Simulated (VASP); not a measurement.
# BaTiO3 (P4/mmm) in VASP: a series of runs

One crystal, BaTiO3, is run at these levels: r2SCAN; tasks: single point.

Everything below comes from runs of VASP 6.6.1. Logs are shortened: lines on timing, memory, paths and dates and some standing lists are left out, and cuts for length are marked.

**1. The crystal as given**

Symmetry: P4/mmm, No. 123, tetragonal system. The conventional cell has a = 4.200 Å, b = 4.200 Å, c = 3.869 Å, α = 90.00°, β = 90.00°, γ = 90.00°. Around O (site symmetry 4/mmm) lie 2 Ti at 1.93 Å. O (site symmetry mmm) has 2 Ti at 2.10 Å as nearest neighbours. Ba (site symmetry 4/mmm) is surrounded by 12 O at 2.86 to 2.97 Å. Around Ti (site symmetry 4/mmm) lie 6 O at 1.93 to 2.10 Å.

The cell was built by a generator and needn't be a form met in nature.

**2. Single point, r2SCAN**

POSCAR

```
BaTiO3
1.0
    4.2000000000      0.0000000000      0.0000000000
    0.0000000000      4.2000000000      0.0000000000
    0.0000000000      0.0000000000      3.8685725630
O Ba Ti
3 1 1
Direct
    0.5000000000      0.5000000000      0.0000000000
    0.5000000000      0.0000000000      0.5000000000
    0.0000000000      0.5000000000      0.5000000000
    0.0000000000      0.0000000000      0.0000000000
    0.5000000000      0.5000000000      0.5000000000
```

INCAR.step1

```
SYSTEM = BaTiO3
  PREC = Accurate
  ENCUT = 520
  ISMEAR = 0
  SIGMA = 0.01
  LREAL = .False.
  LASPH = .True.
  NELM = 100
  NBANDS = 28
  GGA = PE
  ALGO = Normal
  EDIFF = 1E-4
  LWAVE = .True.
  LCHARG = .False.
```

INCAR.step2

```
SYSTEM = BaTiO3
  PREC = Accurate
  ENCUT = 520
  EDIFF = 1E-6
  ISMEAR = 0
  SIGMA = 0.01
  LREAL = .False.
  LASPH = .True.
  NELM = 100
  ALGO = Normal
  ISIF = 2
  LWAVE = .False.
  LCHARG = .True.
  METAGGA = R2SCAN
  LMIXTAU = .True.
  LELF = .True.
  LVHAR = .True.
  NBANDS = 28
  ISTART = 1
```

KPOINTS

```
regular mesh
0
Gamma
  6 6 6
  0 0 0
```

Potentials or basis: VASP PAW PBE potentials, release 64 (O, Ba_sv, Ti_sv).

Run with:

```sh
> cat potpaw_PBE.64/O/POTCAR potpaw_PBE.64/Ba_sv/POTCAR potpaw_PBE.64/Ti_sv/POTCAR > POTCAR
> cp INCAR.step1 INCAR
> mpirun -np 1 vasp_std > vasp.out
> cp INCAR.step2 INCAR
> mpirun -np 1 vasp_std > vasp.out
```

OUTCAR:

```text
SYSTEM = BaTiO3
   PREC = Accurate
   ENCUT = 520
   EDIFF = 1E-6
   ISMEAR = 0
   LREAL = .False.
   LASPH = .True.
   NELM = 100
   ISIF = 2
   METAGGA = R2SCAN
   ISTART = 1

 ion  position               nearest neighbor table
   1  0.500  0.500  0.000-   5 1.93   5 1.93   4 2.97   4 2.97   4 2.97   4 2.97
   2  0.500  0.000  0.500-   5 2.10   5 2.10   4 2.86   4 2.86   4 2.86   4 2.86
   3  0.000  0.500  0.500-   5 2.10   5 2.10   4 2.86   4 2.86   4 2.86   4 2.86
   4  0.000  0.000  0.000-   2 2.86   3 2.86   2 2.86   3 2.86   3 2.86   3 2.86   2 2.86   2 2.86
                             1 2.97   1 2.97   1 2.97   1 2.97   5 3.54   5 3.54   5 3.54   5 3.54
   5  0.500  0.500  0.500-   1 1.93   1 1.93   3 2.10   2 2.10   2 2.10   3 2.10   4 3.54   4 3.54
                             4 3.54   4 3.54   4 3.54   4 3.54   4 3.54   4 3.54

  LATTYP: Found a simple tetragonal cell.
 ALAT       =     4.2000000000
 C/A-ratio  =     0.9210887055

  Lattice vectors:

 A1 = (   4.2000000000,   0.0000000000,   0.0000000000)
 A2 = (   0.0000000000,   4.2000000000,   0.0000000000)
 A3 = (   0.0000000000,   0.0000000000,   3.8685725630)

Analysis of symmetry for initial positions (statically):
=====================================================================
 Subroutine PRICEL returns:
 Original cell was already a primitive cell.

 Routine SETGRP: Setting up the symmetry group for a
 simple tetragonal supercell.

 Subroutine GETGRP returns: Found 16 space group operations
 (whereof 16 operations were pure point group operations)
 out of a pool of 16 trial point group operations.

The static configuration has the point symmetry D_4h.

Analysis of symmetry for dynamics (positions and initial velocities):
=====================================================================
 Subroutine PRICEL returns:
 Original cell was already a primitive cell.

 Routine SETGRP: Setting up the symmetry group for a
 simple tetragonal supercell.

 Subroutine GETGRP returns: Found 16 space group operations
 (whereof 16 operations were pure point group operations)
 out of a pool of 16 trial point group operations.

The dynamic configuration has the point symmetry D_4h.

 Subroutine INISYM returns: Found 16 space group operations
 (whereof 16 operations are pure point group operations),
 and found     1 'primitive' translations

----------------------------------------------------------------------------------------

                                     Primitive cell

  volume of cell :      68.2416

  direct lattice vectors                    reciprocal lattice vectors
     4.200000000  0.000000000  0.000000000     0.238095238  0.000000000  0.000000000
     0.000000000  4.200000000  0.000000000     0.000000000  0.238095238  0.000000000
     0.000000000  0.000000000  3.868572563     0.000000000  0.000000000  0.258493277

  length of vectors
     4.200000000  4.200000000  3.868572563     0.238095238  0.238095238  0.258493277

  position of ions in fractional coordinates (direct lattice)
     0.500000000  0.500000000  0.000000000
     0.500000000  0.000000000  0.500000000
     0.000000000  0.500000000  0.500000000
     0.000000000  0.000000000  0.000000000
     0.500000000  0.500000000  0.500000000

  ion indices of the primitive-cell ions
   primitive index   ion index
                 1           1
                 2           2
                 3           3
                 4           4
                 5           5

----------------------------------------------------------------------------------------

 KPOINTS: regular mesh

Automatic generation of k-mesh.
 Grid dimensions read from file:
 generate k-points for:    6    6    6

 Generating k-lattice:

  Cartesian coordinates                     Fractional coordinates (reciprocal lattice)
     0.039682540  0.000000000  0.000000000     0.166666667  0.000000000  0.000000000
     0.000000000  0.039682540  0.000000000     0.000000000  0.166666667  0.000000000
     0.000000000  0.000000000  0.043082213     0.000000000  0.000000000  0.166666667

  Length of vectors
     0.039682540  0.039682540  0.043082213

  Shift w.r.t. Gamma in fractional coordinates (k-lattice)
     0.000000000  0.000000000  0.000000000

 Subroutine IBZKPT returns following result:
 ===========================================

 Found     40 irreducible k-points:

 Following reciprocal coordinates:
            Coordinates               Weight
  0.000000  0.000000  0.000000      1.000000
  0.166667  0.000000  0.000000      4.000000
  0.333333  0.000000  0.000000      4.000000
  0.500000  0.000000  0.000000      2.000000
  0.166667  0.166667  0.000000      4.000000
  0.333333  0.166667  0.000000      8.000000
[... 16 lines left out ...]
  0.333333  0.000000  0.333333      8.000000
  0.500000  0.000000  0.333333      4.000000
 [... further k-points ...]
   k-points           NKPTS =     40   k-points in BZ     NKDIM =     40   number of bands    NBANDS=     28
   number of dos      NEDOS =    301   number of ions     NIONS =      5
   total plane-waves  NPLWV =  30720
   dimension x,y,z NGX =    32 NGY =   32 NGZ =   30
   dimension x,y,z NGXF=    64 NGYF=   64 NGZF=   60
   ions per type =               3   1   1
   NGX,Y,Z   is equivalent  to a cutoff of  12.67, 12.67, 12.89 a.u.
   NGXF,Y,Z  is equivalent  to a cutoff of  25.33, 25.33, 25.78 a.u.
 SYSTEM =  BaTiO3
   PREC   = accura    normal or accurate (medium, high low for compatibility)
   ISTART =      1    job   : 0-new  1-cont  2-samecut
   ICHARG =      0    charge: 1-file 2-atom 10-const
   ISPIN  =      1    spin polarized calculation?
   LNONCOLLINEAR =      F non collinear calculations
   LSORBIT =      F    spin-orbit coupling
   LASPH  =      T    aspherical Exc in radial PAW
   ENCUT  =  520.0 eV  38.22 Ry    6.18 a.u.   7.81  7.81  7.19*2*pi/ulx,y,z
   NELM   =    100;   NELMIN=  2; NELMDL=  0     # of ELM steps
   EDIFF  = 0.1E-05   stopping-criterion for ELM
   LREAL  =      F    real-space projection
   EDIFFG = 0.1E-04   stopping-criterion for IOM
   NSW    =      0    number of steps for IOM
   IBRION =     -1    ionic relax: 0-MD 1-quasi-New 2-CG
   NFREE  =      0    steps in history (QN), initial steepest desc. (CG)
   ISIF   =      2    stress and relaxation
   ISYM   =      2    0-nonsym 1-usesym 2-fastsym
   POTIM  = 0.5000    time-step for ionic-motion
   TEBEG  =    0.0;   TEEND  =   0.0 temperature during run
   PSTRESS=    0.0 pullay stress
   NELECT =      40.0000    total number of electrons
   NUPDOWN=      -1.0000    fix difference up-down
   EMIN   =  10.00;   EMAX   =-10.00  energy-range for DOS
   EFERMI =   0.00;   METHOD = LEGACY
   ISMEAR =     0;   SIGMA  =   0.01  broadening in eV -4-tet -1-fermi 0-gaus
   EFERMI_NEDOS =   21; number of points for ismear=-14 and -15
   IALGO  =     38    algorithm
   IMIX   =      4    mixing-type and parameters
     AMIX     =   0.40;   BMIX     =  1.00
     AMIX_MAG =   1.60;   BMIX_MAG =  1.00
  volume/ion in A,a.u.               =      13.65        92.10
  Fermi-wavevector in a.u.,A,eV,Ry     =   1.370077  2.589071 25.539654  1.877112
  Thomas-Fermi vector in A             =   2.495896
   LORBIT       =      0    0 simple, 1 ext, 2 COOP (PROOUT), +10 PAW based schemes
   METAGGA = R2SCAN    functional components
   LHFCALC =     F    Hartree Fock is set to
   AEXX    =    0.0000 exact exchange contribution
   IVDW    =     0    specifies the selected vdW correction
   LEPSILON=     F    determine dielectric tensor
   LRPA    =     F    only Hartree local field effects (RPA)
 non-spin polarized calculation
 Gauss-broadening in eV      SIGMA  =   0.01
  energy-cutoff  :      520.00
  volume of cell :       68.24
 maximum number of plane-waves:      1862
 NGX is ok and might be reduce to    32
   NGX = 15   NGY = 15   NGZ = 15

 number of electron      40.0000000 magnetization

 Free energy of the ion-electron system (eV)
  ---------------------------------------------------
  ext. energy  EPLUGINS =         0.00000000
  ---------------------------------------------------
  free energy    TOTEN  =       -73.96715248 eV

  energy without entropy =      -73.96715248  energy(sigma->0) =      -73.96715248

 E-fermi :   3.3342     XC(G=0): -11.5648

 val. band max:        3.1315818521   @ k =   0.5000   0.5000   0.5000
 cond. band min:       4.9660508391   @ k =   0.0000   0.0000   0.0000
 fundamental gap:      1.8344689870
 Fermi energy:         3.3341603931

 k-point     1 :       0.0000    0.0000    0.0000
  band No.  band energies     occupation
      1     -56.0795      2.00000
      2     -31.2379      2.00000
      3     -31.1991      2.00000
      4     -31.1991      2.00000
      5     -22.5741      2.00000
      6     -14.9104      2.00000
[... 20 lines left out ...]
     27       9.0179      0.00000
     28      10.7362      0.00000

 k-point     2 :       0.1667    0.0000    0.0000
  band No.  band energies     occupation
      1     -56.0793      2.00000
      2     -31.2376      2.00000
      3     -31.2065      2.00000
      4     -31.1989      2.00000
      5     -22.5554      2.00000
      6     -14.9362      2.00000
[... 20 lines left out ...]
     27       9.4515      0.00000
     28      11.3056      0.00000

 k-point     3 :       0.3333    0.0000    0.0000
  band No.  band energies     occupation
      1     -56.0791      2.00000
      2     -31.2372      2.00000
      3     -31.2211      2.00000
      4     -31.1984      2.00000
      5     -22.5175      2.00000
      6     -15.0049      2.00000
[... 20 lines left out ...]
     27      10.3920      0.00000
     28      11.9370      0.00000

 k-point     4 :       0.5000    0.0000    0.0000
  band No.  band energies     occupation
      1     -56.0790      2.00000
      2     -31.2369      2.00000
      3     -31.2284      2.00000
      4     -31.1982      2.00000
      5     -22.4983      2.00000
      6     -15.0464      2.00000
[... 578 lines left out ...]
     27      10.9375      0.00000
     28      11.7576      0.00000

 k-point    23 :       0.3333    0.0000    0.3333
  band No.  band energies     occupation
      1     -56.0777      2.00000
      2     -31.3004      2.00000
      3     -31.2183      2.00000
      4     -31.1961      2.00000
      5     -22.4344      2.00000
      6     -14.4546      2.00000
[... 20 lines left out ...]
     27      11.9086      0.00000
     28      12.0949      0.00000

 k-point    24 :       0.5000    0.0000    0.3333
  band No.  band energies     occupation
      1     -56.0776      2.00000
      2     -31.3000      2.00000
      3     -31.2255      2.00000
      4     -31.1959      2.00000
      5     -22.4214      2.00000
      6     -14.4578      2.00000
[... 20 lines left out ...]
     27      11.6425      0.00000
     28      12.5886      0.00000

 [... further k-points ...]
[... 5 lines left out ...]
  --------------------------------------------------------------------------------------
  -------------------------------------------------------------------------------------
  Total       -5.2969268     -5.2969268      0.8097780      0.0000000      0.0000000      0.0000000
  in kB     -124.3612911   -124.3612911     19.0119743      0.0000000      0.0000000      0.0000000
  external PRESSURE =     -76.5702026 kB  Pullay stress =       0.0000000 kB

 VOLUME and BASIS-vectors are now :
 -----------------------------------------------------------------------------
  energy-cutoff  :      520.00
  volume of cell :       68.24
      direct lattice vectors                 reciprocal lattice vectors
     4.200000000  0.000000000  0.000000000     0.238095238  0.000000000  0.000000000
     0.000000000  4.200000000  0.000000000     0.000000000  0.238095238  0.000000000
     0.000000000  0.000000000  3.868572563     0.000000000  0.000000000  0.258493277

 POSITION                                       TOTAL-FORCE (eV/Angst)
 -----------------------------------------------------------------------------------
      2.10000      2.10000      0.00000         0.000000      0.000000      0.000000
      2.10000      0.00000      1.93429         0.000000      0.000000      0.000000
      0.00000      2.10000      1.93429         0.000000      0.000000      0.000000
      0.00000      0.00000      0.00000         0.000000      0.000000      0.000000
      2.10000      2.10000      1.93429         0.000000      0.000000      0.000000
 -----------------------------------------------------------------------------------
    total drift:                                0.000000     -0.000000     -0.000000

  FREE ENERGIE OF THE ION-ELECTRON SYSTEM (eV)
  ---------------------------------------------------
  free  energy   TOTEN  =       -73.9671524763 eV

  energy  without entropy=      -73.9671524763  energy(sigma->0) =      -73.96715248
```

It took 2.2 min on 1 thread of Intel Xeon Platinum 8488C (Sapphire Rapids), shared host; peak memory 0.22 GiB.

What came out:

* Free energy: -73.9672 eV
* Pressure: -7.7 GPa
* Band gap on the k mesh: 1.83 eV, indirect (least direct gap 2.05 eV)

Stress tensor (GPa, compression positive):
```
-12.44   0.00   0.00
  0.00 -12.44   0.00
  0.00   0.00   1.90
```

Levels at points of the mesh, in eV from the valence-band top:
```tsv
k point	band 17	band 18	band 19	band 20	band 21	band 22	band 23	band 24
(0.00, 0.00, 0.00)	-0.88	-0.28	-0.28	-0.22	1.83	1.98	1.98	3.43
(0.50, 0.00, 0.00)	-1.53	-1.49	-0.81	-0.74	2.08	3.24	3.28	3.75
(0.50, 0.50, 0.00)	-1.93	-1.45	-1.45	-0.29	3.28	3.28	3.61	5.01
(0.00, 0.00, 0.50)	-1.81	-1.78	-0.83	-0.83	2.02	3.44	3.94	3.94
(0.50, 0.00, 0.50)	-1.79	-0.78	-0.77	-0.17	3.26	3.94	4.13	4.26
(0.50, 0.50, 0.50)	-2.01	-0.15	0.00	0.00	3.84	4.30	4.30	6.77
```

Caveat: the PAW data sets were made with another functional, which shifts forces and pressure a little; spin-orbit coupling is left out, which moves the levels of the heavy elements. A k mesh can miss the band edges.

(Continued in part 2 of 2.)
